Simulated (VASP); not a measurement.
# MnF2: hyperfine terms and field gradients

Wanted: contact terms and field gradients at the nuclei of MnF2. The start is a cell from a database of measured crystal structures.

Method: PBE, DFT+U (Mn d 3.5 eV), spin-polarised from a ferromagnetic start; plane waves and PAW (Mn_pv, F), in the first sound run; inputs show where later runs differ, in VASP 6.6.1.

Report form: the programs' logs are mostly left out.

## Step 1: The structure

The structure is tetragonal, space group P4_2/mnm (No. 136). Conventional cell: a = 4.874 Å, b = 4.874 Å, c = 3.311 Å, α = 90.00°, β = 90.00°, γ = 90.00°. Nearest to Mn lie 6 F at 2.10 to 2.13 Å. Nearest to F lie 3 Mn at 2.10 to 2.13 Å. Farther neighbours and most contacts between anions are not listed.

Structure file:

```xyz
6
Lattice="4.8738 0.0000 0.0000 0.0000 4.8738 0.0000 0.0000 0.0000 3.3107" Properties=species:S:1:pos:R:3 pbc="T T T"
Mn    2.4369    2.4369    1.6554
Mn    0.0000    0.0000    0.0000
F     3.9249    0.9489    1.6554
F     3.3858    3.3858    0.0000
F     0.9489    3.9249    1.6554
F     1.4880    1.4880    0.0000
```

## Step 2: Local probes at PBE

Field gradients probe the charge near the nuclei, so LASPH is on and the cutoff is at least 1.4 times the default of the data sets; this run is at PBE. LHYPERFINE adds the spin density at the nuclei, with NGYROMAG = 1 for all, so that values scale to any isotope.

INCAR reads:

```
SYSTEM = MnF2
PREC = Accurate
ENCUT = 560
EDIFF = 1E-07
NELM = 100
ISMEAR = -1
SIGMA = 0.05
LREAL = .FALSE.
ALGO = Normal
GGA = PE
NBANDS = 41
ISPIN = 2
MAGMOM = 4 4 0 0 0 0
LDAU = .TRUE.
LDAUTYPE = 2
LDAUL = 2 -1
LDAUU = 3.5 0
LDAUJ = 0 0
LDAUPRINT = 1
LASPH = .TRUE.
LMAXMIX = 4
LORBIT = 11
LWAVE = .FALSE.
LCHARG = .FALSE.
KPAR = 4
LEFG = .TRUE.
ICORELEVEL = 1
LHYPERFINE = .TRUE.
NGYROMAG = 1 1
```

POSCAR reads:

```
MnF2
1.0
    4.8738000000      0.0000000000      0.0000000000
    0.0000000000      4.8738000000      0.0000000000
    0.0000000000      0.0000000000      3.3107000000
Mn F
2 4
Direct
    0.5000000000      0.5000000000      0.5000000000
    0.0000000000      0.0000000000      0.0000000000
    0.8053000000      0.1947000000      0.5000000000
    0.6947000000      0.6947000000      0.0000000000
    0.1947000000      0.8053000000      0.5000000000
    0.3053000000      0.3053000000      0.0000000000
```

KPOINTS reads:

```
Automatic mesh
0
Gamma
6 6 8
0 0 0
```

The projector-augmented-wave data sets are Mn_pv and F (PBE family, release 64).

The run is started by

```sh
$ mpirun -np 4 vasp_std
```

Elapsed: 61 s, on 4 MPI ranks of Intel Xeon 6975P-C (Granite Rapids), shared host; peak memory 1.6 GiB; 3.6 min of CPU time.

The magnetic state follows from one typed start and may not be the lowest. These are scalar-relativistic Kohn-Sham levels of the ground state, with no core hole, so they are not binding energies.

This step gave:

| Quantity | Value |
| --- | --- |
| free energy (TOTEN) | -37.98 eV |
| Fermi energy | 3.245 eV |
| pressure | 4.818 GPa |
| moment of the cell, from the last line of the log | 10 μB |

Spin moment in the PAW sphere by atom:

| atom | spin moment in the PAW sphere (μB) |
| --- | --- |
| Mn1 | 4.68 |
| Mn2 | 4.68 |
| F3 | 0.06 |
| F4 | 0.06 |
| F5 | 0.06 |
| F6 | 0.06 |

For a gyromagnetic ratio of 1 MHz/T at every nucleus. The program has divided the terms by the spin of the whole cell, so they fall as a cell holds more magnetic ions. A_tot leaves out the core's term, which the program lists beside it. Hyperfine Fermi contact, by row:

| atom | A_tot (MHz) | core term A_1c (MHz) | contact term, their sum (MHz) |
| --- | --- | --- | --- |
| Mn1 | 4.439 | -11.61 | -7.172 |
| Mn2 | 4.439 | -11.61 | -7.172 |
| F3 | 2.007 | -0.209 | 1.798 |
| F4 | 2.007 | -0.209 | 1.798 |
| F5 | 2.007 | -0.209 | 1.798 |
| F6 | 2.007 | -0.209 | 1.798 |

The two shallowest core shells; atoms whose shallowest level rounds to another's at 0.01 eV are left out. Core levels, by row:

| atom | shell | level below the valence-band top (eV) |
| --- | --- | --- |
| Mn1 | 2p | 621.4 |
| Mn1 | 3s | 77.65 |
| F3 | 1s | 654.4 |

Ordered as |Vzz| ≥ |Vxx| ≥ |Vyy|, the program's way. Electric field gradients, by row:

| atom | Vxx (V/Å²) | Vyy (V/Å²) | Vzz (V/Å²) | asymmetry |
| --- | --- | --- | --- | --- |
| Mn1 | -15.09 | -9.421 | 24.51 | 0.231 |
| Mn2 | -15.09 | -9.421 | 24.51 | 0.231 |
| F3 | 38.98 | 19.19 | -58.16 | 0.34 |
| F4 | 38.98 | 19.19 | -58.16 | 0.34 |
| F5 | 38.98 | 19.19 | -58.16 | 0.34 |
| F6 | 38.98 | 19.19 | -58.16 | 0.34 |

The largest gradient is -58.16 V/Å², at F3.

## Step 3: Local probes at r2SCAN

This step: r2SCAN, DFT+U (Mn d 3.5 eV), spin-polarised from a ferromagnetic start; plane waves and PAW (Mn_pv, F) (VASP 6.6.1).

Field gradients probe the charge near the nuclei, so LASPH is on and the cutoff is at least 1.4 times the default of the data sets; this run is at r2SCAN. LHYPERFINE adds the spin density at the nuclei, with NGYROMAG = 1 for all, so that values scale to any isotope.

Changes to INCAR since step 2:

```diff
@@ -9,3 +9,4 @@
 ALGO = Normal
-GGA = PE
+METAGGA = R2SCAN
+LASPH = .TRUE.
 NBANDS = 41
@@ -19,3 +20,2 @@
 LDAUPRINT = 1
-LASPH = .TRUE.
 LMAXMIX = 4
@@ -26,3 +26,2 @@
 LEFG = .TRUE.
-ICORELEVEL = 1
 LHYPERFINE = .TRUE.
```

POSCAR is that of step 2.

KPOINTS is that of step 2.

The run is started by

```sh
$ mpirun -np 4 vasp_std
```

Wall time 2.8 min (4 MPI ranks); peak memory 1.7 GiB.

The PAW data sets were made with PBE, which is usual practice but a small mismatch for other functionals.

This step gave:

```
free energy (TOTEN) : -58.1897 eV
Fermi energy        : 2.749 eV
pressure            : 1.182 GPa
```

Spin moment in the PAW sphere by atom:

| atom | spin moment in the PAW sphere (μB) |
| --- | --- |
| Mn1 | 4.71 |
| Mn2 | 4.71 |
| F3 | 0.05 |
| F4 | 0.05 |
| F5 | 0.05 |
| F6 | 0.05 |

For a gyromagnetic ratio of 1 MHz/T at every nucleus. The program has divided the terms by the spin of the whole cell, so they fall as a cell holds more magnetic ions. A_tot leaves out the core's term, which the program lists beside it. Hyperfine Fermi contact, by row:

| atom | A_tot (MHz) | core term A_1c (MHz) | contact term, their sum (MHz) |
| --- | --- | --- | --- |
| Mn1 | 4.496 | -11.72 | -7.222 |
| Mn2 | 4.496 | -11.72 | -7.222 |
| F3 | 2.122 | -0.184 | 1.938 |
| F4 | 2.122 | -0.184 | 1.938 |
| F5 | 2.122 | -0.184 | 1.938 |
| F6 | 2.122 | -0.184 | 1.938 |

Ordered as |Vzz| ≥ |Vxx| ≥ |Vyy|, the program's way. Electric field gradients, by row:

| atom | Vxx (V/Å²) | Vyy (V/Å²) | Vzz (V/Å²) | asymmetry |
| --- | --- | --- | --- | --- |
| Mn1 | -14.98 | -9.977 | 24.95 | 0.2 |
| Mn2 | -14.98 | -9.977 | 24.95 | 0.2 |
| F3 | 33.85 | 18.38 | -52.22 | 0.296 |
| F4 | 33.85 | 18.38 | -52.22 | 0.296 |
| F5 | 33.85 | 18.38 | -52.22 | 0.296 |
| F6 | 33.85 | 18.38 | -52.22 | 0.296 |

The largest gradient is -52.22 V/Å², at F3.

## Step 4: Summary

This step: electric field gradients, PBE, r2SCAN; plane waves and PAW (VASP 6.6.1).

Derived from the runs above.

Cost is wall time times ranks on a shared host. EFG, by row:

| functional | Vzz Mn1 (V/Å²) | Vzz Mn2 (V/Å²) | Vzz F3 (V/Å²) | Vzz F4 (V/Å²) | Vzz F5 (V/Å²) | Vzz F6 (V/Å²) | cost (core minutes) |
| --- | --- | --- | --- | --- | --- | --- | --- |
| PBE | 24.51 | 24.51 | -58.16 | -58.16 | -58.16 | -58.16 | 4.07 |
| r2SCAN | 24.95 | 24.95 | -52.22 | -52.22 | -52.22 | -52.22 | 11.27 |

## Step 5: Outcome

| Quantity | Value |
| --- | --- |
| PBE | largest \|Vzz\| 58.2 V/Å² |
| r2SCAN | largest \|Vzz\| 52.2 V/Å² |

What this shows: The largest field gradient is that at F3, Vzz = -58.2 V/Å² at PBE, with an asymmetry of 0.34. On that site the functionals span -58.2 to -52.2 V/Å², at costs of 4.1 to 11 core minutes. The Hubbard term of the inputs acts at every level. The largest contact term, with the core's share, for a gyromagnetic ratio of 1 MHz/T and divided by the spin of the whole cell: -7.17 MHz on Mn1 at PBE and -7.22 MHz on Mn1 at r2SCAN. At magnetic ions the core's share is large and depends on the functional. The values belong to the ordered state computed here. For isotopes with a quadrupole moment, the coupling follows from Vzz times that moment. Kohn-Sham core levels are too shallow against measured binding energies; only differences between inequivalent sites of one element, where there are any, carry meaning. The given cell is kept, although it stands at +4.8 GPa at PBE and ENCUT = 560 eV, which holds the mismatch of the given cell with this functional, any error of the entry itself and any basis-set error. The atoms weren't relaxed and carry forces of up to 0.052 eV/Å at PBE, so the numbers belong to the given coordinates, and a relaxation would change them. All of it rests on one ferromagnetic start, which may not be the order of the real compound, and on the typed U. Not tabulated here, as repeats of values shown or as unfit to read for their mesh, reference level or band range: hyperfine terms (local probes); gaps (local probes).

[Lines on the potential files, build, host, timing and source positions are cut from VASP's logs without a mark.]

[Logs are printed without paths, hosts, clocks, repeated set-up lines and the standing remarks that a program may print on its own settings, such as how far it seeks lower states.]

[Hosts, paths, dates, database ids (printed as entryN), source tags and the programs' standing remarks are cut or masked in the printed files.]
